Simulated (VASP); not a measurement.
These are PBE GGA, VASP's PBE PAW potentials (set 64) (plane waves; VASP) values and carry that method's errors.

A VASP calculation is set up with these files.

**POSCAR**
```
TlCl
1
    3.8662462241     0.0000000000    -0.0000000000
   -0.0000000000     3.8662462241     0.0000000000
    0.0000000000    -0.0000000000     3.8662462241
Tl Cl
1 1
Direct
  0.0000000000   1.0000000000   0.0000000000
  0.5000000000   0.5000000000   0.5000000000
```

### INCAR
```
# general
SYSTEM   =  TlCl
PREC     =  Accurate
ENCUT    =  400
LREAL    =  .FALSE.
LASPH    =  .TRUE.   # aspherical one-centre terms

# electronic loop
EDIFF    =  1E-6   # SCF stop (eV)
NELM     =  100   # most electronic steps
ALGO     =  Normal
LMAXMIX  =  4

# smearing
ISMEAR   =  0   # Gaussian
SIGMA    =  0.05   # width (eV)

# functional
GGA      =  PE

# ions
IBRION   =  2   # conjugate gradients
NSW      =  60
ISIF     =  3   # ions, shape and volume
EDIFFG   =  -0.01   # ionic stop

# output
LWAVE    =  .FALSE.
LCHARG   =  .FALSE.
```

### KPOINTS
```
Automatic mesh
0
Gamma
6 6 6
0 0 0
```

POTCAR, in this order: Tl_d Cl (PBE.64 set). Program: vasp_std.

Output

File OUTCAR:
```
 ion  position               nearest neighbor table
   1  0.000  0.000  0.000-   2 3.35   2 3.35   2 3.35   2 3.35   2 3.35   2 3.35   2 3.35   2 3.35
  LATTYP: Found a simple cubic cell.
 ALAT       =     3.8662462241
 Subroutine PRICEL returns:
 Original cell was already a primitive cell.
 Subroutine GETGRP returns: Found 48 space group operations
The static configuration has the point symmetry O_h .
The dynamic configuration has the point symmetry O_h .
 Subroutine INISYM returns: Found 48 space group operations
 Subroutine IBZKPT returns following result:
 Found     20 irreducible k-points:

 Following reciprocal coordinates:
            Coordinates               Weight
  0.000000  0.000000  0.000000      1.000000
  0.166667  0.000000  0.000000      6.000000
  0.333333  0.000000  0.000000      6.000000
  0.500000  0.000000  0.000000      3.000000
  0.166667  0.166667  0.000000     12.000000
  0.333333  0.166667  0.000000     24.000000
  0.500000  0.166667  0.000000     12.000000
  0.333333  0.333333  0.000000     12.000000
  0.500000  0.333333  0.000000     12.000000
  0.500000  0.500000  0.000000      3.000000
  0.166667  0.166667  0.166667      8.000000
  0.333333  0.166667  0.166667     24.000000
  0.500000  0.166667  0.166667     12.000000
  0.333333  0.333333  0.166667     24.000000
  0.500000  0.333333  0.166667     24.000000
  0.500000  0.500000  0.166667      6.000000
  0.333333  0.333333  0.333333      8.000000
  0.500000  0.333333  0.333333     12.000000
  0.500000  0.500000  0.333333      6.000000
  0.500000  0.500000  0.500000      1.000000
   k-points           NKPTS =     20   k-points in BZ     NKDIM =     20   number of bands    NBANDS=     14
   number of dos      NEDOS =    301   number of ions     NIONS =      2
   total plane-waves  NPLWV =  21952
   dimension x,y,z NGX =    28 NGY =   28 NGZ =   28
   dimension x,y,z NGXF=    56 NGYF=   56 NGZF=   56
...
```

OSZICAR:
```
       N       E                     dE             d eps       ncg     rms          rms(c)
DAV:   1     0.835284131110E+02    0.83528E+02   -0.89827E+03   608   0.101E+03
DAV:   2    -0.309460421781E+01   -0.86623E+02   -0.84223E+02   680   0.227E+02
DAV:   3    -0.641888615514E+01   -0.33243E+01   -0.33181E+01   620   0.404E+01
DAV:   4    -0.644197053521E+01   -0.23084E-01   -0.23083E-01   698   0.409E+00
DAV:   5    -0.644227994016E+01   -0.30940E-03   -0.30940E-03   656   0.454E-01    0.311E+00
DAV:   6    -0.604280558673E+01    0.39947E+00   -0.79553E-01   638   0.519E+00    0.203E+00
DAV:   7    -0.601397254583E+01    0.28833E-01   -0.15852E-01   590   0.205E+00    0.125E+00
DAV:   8    -0.601306877101E+01    0.90377E-03   -0.22869E-02   614   0.117E+00    0.208E-01
DAV:   9    -0.601263855759E+01    0.43021E-03   -0.23513E-03   682   0.277E-01    0.105E-01
DAV:  10    -0.601285721527E+01   -0.21866E-03   -0.52611E-04   572   0.135E-01    0.319E-02
DAV:  11    -0.601285217917E+01    0.50361E-05   -0.23702E-05   680   0.376E-02    0.101E-02
DAV:  12    -0.601285255687E+01   -0.37770E-06   -0.33314E-06   538   0.142E-02
   1 F= -.60128526E+01 E0= -.60128526E+01  d E =-.601285E+01
       N       E                     dE             d eps       ncg     rms          rms(c)
DAV:   1    -0.605132181935E+01   -0.38470E-01   -0.70747E-01   560   0.726E+00    0.115E+00
DAV:   2    -0.601911462327E+01    0.32207E-01   -0.67350E-02   560   0.201E+00    0.346E-01
DAV:   3    -0.601478101902E+01    0.43336E-02   -0.15649E-02   560   0.103E+00    0.268E-01
DAV:   4    -0.601462369753E+01    0.15732E-03   -0.50970E-04   654   0.175E-01    0.695E-02
DAV:   5    -0.601460661124E+01    0.17086E-04   -0.10625E-04   608   0.699E-02    0.142E-02
DAV:   6    -0.601460478190E+01    0.18293E-05   -0.89861E-06   572   0.228E-02    0.481E-03
DAV:   7    -0.601460455908E+01    0.22282E-06   -0.72506E-07   298   0.729E-03
   2 F= -.60146046E+01 E0= -.60146046E+01  d E =-.175200E-02
       N       E                     dE             d eps       ncg     rms          rms(c)
DAV:   1    -0.602350689425E+01   -0.89021E-02   -0.16670E-01   560   0.351E+00    0.557E-01
DAV:   2    -0.601590408473E+01    0.76028E-02   -0.16084E-02   560   0.982E-01    0.167E-01
DAV:   3    -0.601489201530E+01    0.10121E-02   -0.36654E-03   560   0.496E-01    0.128E-01
DAV:   4    -0.601484858137E+01    0.43434E-04   -0.11904E-04   654   0.844E-02    0.343E-02
DAV:   5    -0.601484337875E+01    0.52026E-05   -0.23574E-05   608   0.326E-02    0.730E-03
DAV:   6    -0.601484273148E+01    0.64727E-06   -0.19630E-06   470   0.106E-02
   3 F= -.60148427E+01 E0= -.60148427E+01  d E =-.199017E-02
```

### OUTCAR
```
------------------------ aborting loop because EDIFF is reached ----------------------------------------
  FORCE on cell =-STRESS in cart. coord.  units (eV):
  Direction    XX          YY          ZZ          XY          YZ          ZX
  --------------------------------------------------------------------------------------
  Total        0.0070968      0.0070968      0.0070968      0.0000000      0.0000000      0.0000000
  in kB        0.1927407      0.1927407      0.1927407      0.0000000      0.0000000      0.0000000
  external PRESSURE =       0.1927407 kB  Pullay stress =       0.0000000 kB
  volume of cell :       58.99
      direct lattice vectors                 reciprocal lattice vectors
     3.892837545  0.000000000 -0.000000000     0.256882027  0.000000000  0.000000000
    -0.000000000  3.892837545  0.000000000    -0.000000000  0.256882027 -0.000000000
    -0.000000000  0.000000000  3.892837545     0.000000000  0.000000000  0.256882027
  FREE ENERGIE OF THE ION-ELECTRON SYSTEM (eV)
  ---------------------------------------------------
  free  energy   TOTEN  =        -6.0148427315 eV

  energy  without entropy=       -6.0148427315  energy(sigma->0) =       -6.01484273

 reached required accuracy - stopping structural energy minimisation
```
(Selected blocks of OUTCAR.)

CONTCAR:
```
TlCl
   1.00000000000000
     3.8928375445546326    0.0000000000000000   -0.0000000000000000
    -0.0000000000000000    3.8928375445546326    0.0000000000000000
    -0.0000000000000000    0.0000000000000000    3.8928375445546326
  Tl              Cl
     1     1
Direct
     0.0000000000000000    0.0000000000000000    0.0000000000000000
     0.5000000000000000    0.5000000000000000    0.5000000000000000
```

Energy and stress use the plane-wave basis of the starting cell.

The structure was generated: TlCl was put into the CsCl type type (Pm-3m), which need not be its known phase. This run relaxes it. Symmetry was kept, so distortions that lower it aren't found. The start is the result of an earlier pass.
